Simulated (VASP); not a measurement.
# GdIr3 (Pm-3m) in VASP: single point with PBEsol

Aim: the single point of GdIr3 with PBEsol.

Everything below comes from runs of VASP 6.6.1. Logs are shortened: lines on timing, memory, paths and dates and some standing lists are left out, and cuts for length are marked.

## Step 1: The cell of the first run

The structure is cubic, space group Pm-3m (No. 221). The conventional cell has a = 4.041 Å, b = 4.041 Å, c = 4.041 Å, α = 90.00°, β = 90.00°, γ = 90.00°. Gd (site symmetry m-3m) has 12 Ir at 2.86 Å within 3.8 Å. Ir (site symmetry 4/mmm) has 4 Gd at 2.86 Å and 8 Ir at 2.86 Å within 3.8 Å.

## Step 2: Single point, PBEsol, collinear spin, ferromagnetic start (16.50 Å³/atom)

File INCAR:

```
SYSTEM = GdIr3
ALGO = Normal
EDIFF = 1E-6
ENCUT = 520
GGA = PS
ISIF = 2
ISMEAR = 0
ISPIN = 2
LASPH = .True.
LCHARG = .True.
LELF = .True.
LMAXMIX = 6
LORBIT = 11
LREAL = .False.
LVHAR = .True.
LWAVE = .False.
MAGMOM = 7.54 0 0 0
NBANDS = 34
NELM = 150
PREC = Accurate
SIGMA = 0.05
```

File KPOINTS:

```
k-points
0
Gamma
  8 8 8
  0 0 0
```

File POSCAR:

```
GdIr3
1.0
    4.0414702083      0.0000000000      0.0000000000
    0.0000000000      4.0414702083      0.0000000000
    0.0000000000      0.0000000000      4.0414702083
Gd Ir
1 3
Direct
    0.0000000000      0.0000000000      0.0000000000
    0.0000000000      0.5000000000      0.5000000000
    0.5000000000      0.5000000000      0.0000000000
    0.5000000000      0.0000000000      0.5000000000
```

Potentials or basis: VASP PAW PBE potentials, release 64 (Gd, Ir).

Launch:

```bash
cat potpaw_PBE.64/Gd/POTCAR potpaw_PBE.64/Ir/POTCAR > POTCAR
mpirun -np 1 vasp_std > vasp.out
```

OUTCAR:

```text
SYSTEM = GdIr3
   EDIFF = 1E-6
   ENCUT = 520
   GGA = PS
   ISIF = 2
   ISMEAR = 0
   ISPIN = 2
   LASPH = .True.
   LORBIT = 11
   LREAL = .False.
   NELM = 150
   PREC = Accurate

 ion  position               nearest neighbor table
   1  0.000  0.000  0.000-   2 2.86   3 2.86   4 2.86   2 2.86   4 2.86   2 2.86   3 2.86   2 2.86
                             3 2.86   4 2.86   4 2.86   3 2.86
   2  0.000  0.500  0.500-   1 2.86   3 2.86   4 2.86   1 2.86   3 2.86   1 2.86   4 2.86   1 2.86
                             3 2.86   4 2.86   3 2.86   4 2.86
   3  0.500  0.500  0.000-   1 2.86   2 2.86   4 2.86   2 2.86   4 2.86   1 2.86   4 2.86   4 2.86
                             1 2.86   2 2.86   2 2.86   1 2.86
   4  0.500  0.000  0.500-   1 2.86   2 2.86   3 2.86   1 2.86   3 2.86   2 2.86   3 2.86   3 2.86
                             1 2.86   2 2.86   1 2.86   2 2.86

  LATTYP: Found a simple cubic cell.
 ALAT       =     4.0414702083

  Lattice vectors:

 A1 = (   4.0414702083,   0.0000000000,   0.0000000000)
 A2 = (   0.0000000000,   4.0414702083,   0.0000000000)
 A3 = (   0.0000000000,   0.0000000000,   4.0414702083)

Analysis of symmetry for initial positions (statically):
=====================================================================
 Subroutine PRICEL returns:
 Original cell was already a primitive cell.

 Routine SETGRP: Setting up the symmetry group for a
 simple cubic supercell.

 Subroutine GETGRP returns: Found 48 space group operations
 (whereof 48 operations were pure point group operations)
 out of a pool of 48 trial point group operations.

The static configuration has the point symmetry O_h .

Analysis of symmetry for dynamics (positions and initial velocities):
=====================================================================
 Subroutine PRICEL returns:
 Original cell was already a primitive cell.

 Routine SETGRP: Setting up the symmetry group for a
 simple cubic supercell.

 Subroutine GETGRP returns: Found 48 space group operations
 (whereof 48 operations were pure point group operations)
 out of a pool of 48 trial point group operations.

The dynamic configuration has the point symmetry O_h .

Analysis of structural, dynamic, and magnetic symmetry:
=====================================================================
 Subroutine PRICEL returns:
 Original cell was already a primitive cell.

 Routine SETGRP: Setting up the symmetry group for a
 simple cubic supercell.

 Subroutine GETGRP returns: Found 48 space group operations
 (whereof 48 operations were pure point group operations)
 out of a pool of 48 trial point group operations.

The overall configuration has the point symmetry O_h .

 Subroutine INISYM returns: Found 48 space group operations
 (whereof 48 operations are pure point group operations),
 and found     1 'primitive' translations

----------------------------------------------------------------------------------------

                                     Primitive cell

  volume of cell :      66.0113

  direct lattice vectors                    reciprocal lattice vectors
     4.041470208  0.000000000  0.000000000     0.247434708  0.000000000  0.000000000
     0.000000000  4.041470208  0.000000000     0.000000000  0.247434708  0.000000000
     0.000000000  0.000000000  4.041470208     0.000000000  0.000000000  0.247434708

  length of vectors
     4.041470208  4.041470208  4.041470208     0.247434708  0.247434708  0.247434708

  position of ions in fractional coordinates (direct lattice)
     0.000000000  0.000000000  0.000000000
     0.000000000  0.500000000  0.500000000
     0.500000000  0.500000000  0.000000000
     0.500000000  0.000000000  0.500000000

  ion indices of the primitive-cell ions
   primitive index   ion index
                 1           1
                 2           2
                 3           3
                 4           4

----------------------------------------------------------------------------------------

 KPOINTS: k-points

Automatic generation of k-mesh.
 Grid dimensions read from file:
[... 23 lines left out ...]
  0.125000  0.000000  0.000000      6.000000
  0.250000  0.000000  0.000000      6.000000
  0.375000  0.000000  0.000000      6.000000
  0.500000  0.000000  0.000000      3.000000
  0.125000  0.125000  0.000000     12.000000
[... 16 lines left out ...]
  0.375000  0.375000  0.125000     24.000000
  0.500000  0.375000  0.125000     24.000000
 [... further k-points ...]
   k-points           NKPTS =     35   k-points in BZ     NKDIM =     35   number of bands    NBANDS=     34
   number of dos      NEDOS =    301   number of ions     NIONS =      4
   total plane-waves  NPLWV =  27000
   dimension x,y,z NGX =    30 NGY =   30 NGZ =   30
   dimension x,y,z NGXF=    60 NGYF=   60 NGZF=   60
   ions per type =               1   3
   NGX,Y,Z   is equivalent  to a cutoff of  12.34, 12.34, 12.34 a.u.
   NGXF,Y,Z  is equivalent  to a cutoff of  24.68, 24.68, 24.68 a.u.
 SYSTEM =  GdIr3
   PREC   = accura    normal or accurate (medium, high low for compatibility)
   ISTART =      0    job   : 0-new  1-cont  2-samecut
   ICHARG =      2    charge: 1-file 2-atom 10-const
   ISPIN  =      2    spin polarized calculation?
   LNONCOLLINEAR =      F non collinear calculations
   LSORBIT =      F    spin-orbit coupling
   LASPH  =      T    aspherical Exc in radial PAW
   ENCUT  =  520.0 eV  38.22 Ry    6.18 a.u.   7.51  7.51  7.51*2*pi/ulx,y,z
   NELM   =    150;   NELMIN=  2; NELMDL= -5     # of ELM steps
   EDIFF  = 0.1E-05   stopping-criterion for ELM
   LREAL  =      F    real-space projection
   EDIFFG = 0.1E-04   stopping-criterion for IOM
   NSW    =      0    number of steps for IOM
   IBRION =     -1    ionic relax: 0-MD 1-quasi-New 2-CG
   NFREE  =      0    steps in history (QN), initial steepest desc. (CG)
   ISIF   =      2    stress and relaxation
   ISYM   =      2    0-nonsym 1-usesym 2-fastsym
   POTIM  = 0.5000    time-step for ionic-motion
   TEBEG  =    0.0;   TEEND  =   0.0 temperature during run
   PSTRESS=    0.0 pullay stress
   NELECT =      45.0000    total number of electrons
   NUPDOWN=      -1.0000    fix difference up-down
   EMIN   =  10.00;   EMAX   =-10.00  energy-range for DOS
   EFERMI =   0.00;   METHOD = LEGACY
   ISMEAR =     0;   SIGMA  =   0.05  broadening in eV -4-tet -1-fermi 0-gaus
   EFERMI_NEDOS =   21; number of points for ismear=-14 and -15
   IALGO  =     38    algorithm
   IMIX   =      4    mixing-type and parameters
     AMIX     =   0.40;   BMIX     =  1.00
     AMIX_MAG =   1.60;   BMIX_MAG =  1.00
  volume/ion in A,a.u.               =      16.50       111.37
  Fermi-wavevector in a.u.,A,eV,Ry     =   1.440809  2.722733 28.244734  2.075929
  Thomas-Fermi vector in A             =   2.559511
   LORBIT       =     11    0 simple, 1 ext, 2 COOP (PROOUT), +10 PAW based schemes
   GGA     = PS    functional components
   LHFCALC =     F    Hartree Fock is set to
   AEXX    =    0.0000 exact exchange contribution
   IVDW    =     0    specifies the selected vdW correction
   LEPSILON=     F    determine dielectric tensor
   LRPA    =     F    only Hartree local field effects (RPA)
 spin polarized calculation
 Gauss-broadening in eV      SIGMA  =   0.05
  energy-cutoff  :      520.00
  volume of cell :       66.01
 maximum number of plane-waves:      1800
   NGX = 15   NGY = 15   NGZ = 15

 number of electron      44.9999979 magnetization       6.7992700

 Free energy of the ion-electron system (eV)
  ---------------------------------------------------
  ext. energy  EPLUGINS =         0.00000000
  ---------------------------------------------------
  free energy    TOTEN  =       -42.82986421 eV

  energy without entropy =      -42.82212331  energy(sigma->0) =      -42.82599376

 E-fermi :   7.0657     XC(G=0): -13.3146

 val. band max:        7.0634145759   @ k =   0.2500   0.2500   0.0000
 cond. band min:       7.0736835522   @ k =   0.5000   0.5000   0.5000
 fundamental gap:      0.0102689763
 Fermi energy:         7.0657006798

 spin component 1

 k-point     1 :       0.0000    0.0000    0.0000
  band No.  band energies     occupation
      1     -36.0241      1.00000
      2     -13.5927      1.00000
      3     -13.5927      1.00000
      4     -13.5927      1.00000
      5      -1.2890      1.00000
      6       1.4250      1.00000
[... 877 lines left out ...]
     33      12.6709      0.00000
     34      14.8676      0.00000

 [... further k-points ...]

 spin component 2

 k-point     1 :       0.0000    0.0000    0.0000
  band No.  band energies     occupation
      1     -32.9740      1.00000
      2     -11.4774      1.00000
      3     -11.4774      1.00000
      4     -11.4774      1.00000
      5      -1.1928      1.00000
      6       1.5007      1.00000
[... 877 lines left out ...]
     33      13.5341      0.00000
     34      15.1710      0.00000

 [... further k-points ...]

------------------------ aborting loop because EDIFF is reached ----------------------------------------

  FORCE on cell =-STRESS in cart. coord.  units (eV):
  Direction    XX          YY          ZZ          XY          YZ          ZX
  --------------------------------------------------------------------------------------
  -------------------------------------------------------------------------------------
  Total       -1.6072161     -1.6072161     -1.6072161      0.0000000     -0.0000000      0.0000000
  in kB      -39.0091705    -39.0091705    -39.0091705      0.0000000     -0.0000000      0.0000000
  external PRESSURE =     -39.0091705 kB  Pullay stress =       0.0000000 kB

 VOLUME and BASIS-vectors are now :
 -----------------------------------------------------------------------------
  energy-cutoff  :      520.00
  volume of cell :       66.01
      direct lattice vectors                 reciprocal lattice vectors
     4.041470208  0.000000000  0.000000000     0.247434708  0.000000000  0.000000000
     0.000000000  4.041470208  0.000000000     0.000000000  0.247434708  0.000000000
     0.000000000  0.000000000  4.041470208     0.000000000  0.000000000  0.247434708

 POSITION                                       TOTAL-FORCE (eV/Angst)
 -----------------------------------------------------------------------------------
      0.00000      0.00000      0.00000         0.000000      0.000000      0.000000
      0.00000      2.02074      2.02074         0.000000      0.000000      0.000000
      2.02074      2.02074      0.00000         0.000000      0.000000      0.000000
      2.02074      0.00000      2.02074         0.000000      0.000000      0.000000
 -----------------------------------------------------------------------------------
    total drift:                                0.000000      0.000000     -0.000000

  FREE ENERGIE OF THE ION-ELECTRON SYSTEM (eV)
  ---------------------------------------------------
  free  energy   TOTEN  =       -42.8298642060 eV

  energy  without entropy=      -42.8221233121  energy(sigma->0) =      -42.82599376

 total charge

# of ion       s       p       d       f       tot
--------------------------------------------------
    1        2.062   5.622   0.718   7.039  15.441
    2        0.679   0.502   7.023   0.000   8.205
    3        0.679   0.502   7.023   0.000   8.205
    4        0.679   0.502   7.023   0.000   8.205
--------------------------------------------------
tot          4.098   7.129  21.789   7.039  40.055

 magnetization (x)

# of ion       s       p       d       f       tot
--------------------------------------------------
    1        0.002  -0.061   0.063   6.742   6.746
    2       -0.003   0.006  -0.055   0.000  -0.052
    3       -0.003   0.006  -0.055   0.000  -0.052
    4       -0.003   0.006  -0.055   0.000  -0.052
--------------------------------------------------
tot         -0.008  -0.044  -0.101   6.742   6.589
```

It took 3.3 min on 1 thread of Intel Xeon Platinum 8488C (Sapphire Rapids), shared host; peak memory 0.29 GiB.

Results:

* Free energy: -42.8299 eV
* Pressure: -3.9 GPa
* Net moment: 6.80 μB per cell
* Site moments: Gd +6.75; Ir -0.05 μB
* Valence electrons inside the program's atomic spheres: Gd 15.44; Ir 8.21

Levels at points of the mesh, in eV from the Fermi level:
Spin up:
```
           k point  band 24  band 25  band 26  band 27  band 28  band 29
(0.00, 0.00, 0.00)     1.20     1.68     1.68     1.68     3.56     3.56
(0.50, 0.00, 0.00)    -0.72    -0.61    -0.61     0.40     1.69     2.73
(0.50, 0.50, 0.00)    -1.10    -1.10    -0.89    -0.56    -0.21     3.13
(0.50, 0.50, 0.50)     0.01     1.23     1.23     1.23     2.20     2.20
```
Spin down:
| k point | band 17 | band 18 | band 19 | band 20 | band 21 | band 22 |
| --- | --- | --- | --- | --- | --- | --- |
| (0.00, 0.00, 0.00) | 1.17 | 1.66 | 1.66 | 1.66 | 2.23 | 2.23 |
| (0.50, 0.00, 0.00) | -1.26 | -0.92 | -0.92 | 0.24 | 1.66 | 2.65 |
| (0.50, 0.50, 0.00) | -1.38 | -1.38 | -0.87 | -0.58 | -0.58 | 2.49 |
| (0.50, 0.50, 0.50) | -0.31 | 1.20 | 1.20 | 1.20 | 2.09 | 2.09 |

Caveat: the cell stands under tension; the PAW data sets were made with another functional, which shifts forces and pressure a little; spin-orbit coupling is left out, which moves the levels of the heavy elements; semilocal functionals describe open f shells poorly, which spoils levels, moments and volumes.
